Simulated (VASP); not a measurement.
Runs of VASP 6.6.1 on AcO. The structure is hexagonal, space group P-6m2 (No. 187). The conventional cell has a = 3.619 Å, b = 3.619 Å, c = 3.532 Å, α = 90.00°, β = 90.00°, γ = 120.00°. Ac (site symmetry -6m2) has 6 O at 2.74 Å as nearest neighbours. O (site symmetry -6m2) has 6 Ac at 2.74 Å as nearest neighbours. The cell comes from a database or a generator and needn't be the stable form of this composition.

```csv
task,cell,k mesh,cutoff (eV),gap on the mesh (eV),pressure (GPa)
single point,"P-6m2, 20.04 Å³/atom",6 × 6 × 6,520,none,-3.8
single point,"P-6m2, 19.34 Å³/atom",10 × 10 × 10,520,none,(a)
relaxation of shape and atoms at fixed volume,relaxed at fixed volume,10 × 10 × 10,600,none,0.3
single point,"P-6m2, 19.26 Å³/atom",10 × 10 × 10,520,none,0.3
```

Alike in all rows: level PBEsol; potentials or basis VASP PAW PBE potentials, release 64 (Ac, O); no spin polarisation; smearing gaussian 0.05 eV.

Task: Estimate the missing entries.

Result: (a) -0.1.

Caveats: the PAW data sets were made with another functional, which shifts forces and pressure a little; spin-orbit coupling is left out, which moves the levels of the heavy elements; an odd number of electrons without spin polarisation forces a metal; a magnetic or distorted state may lie lower.

A k mesh can miss the band edges, and the runs leave out spin-orbit coupling on Ac.

A gap of «none» marks a metal or a gap under the smearing width.

Wall times with 2 atoms in the input: PBEsol single point (3 runs), 29 to 73 s each; PBEsol cell relaxation, 38 s. They ran on one MPI rank of AMD EPYC 9R45 (Zen 5). Launch command: `mpirun -np 1 vasp_std > vasp.out`. The times give a sense of scale, and aren't a controlled comparison. The hosts were shared with other jobs.
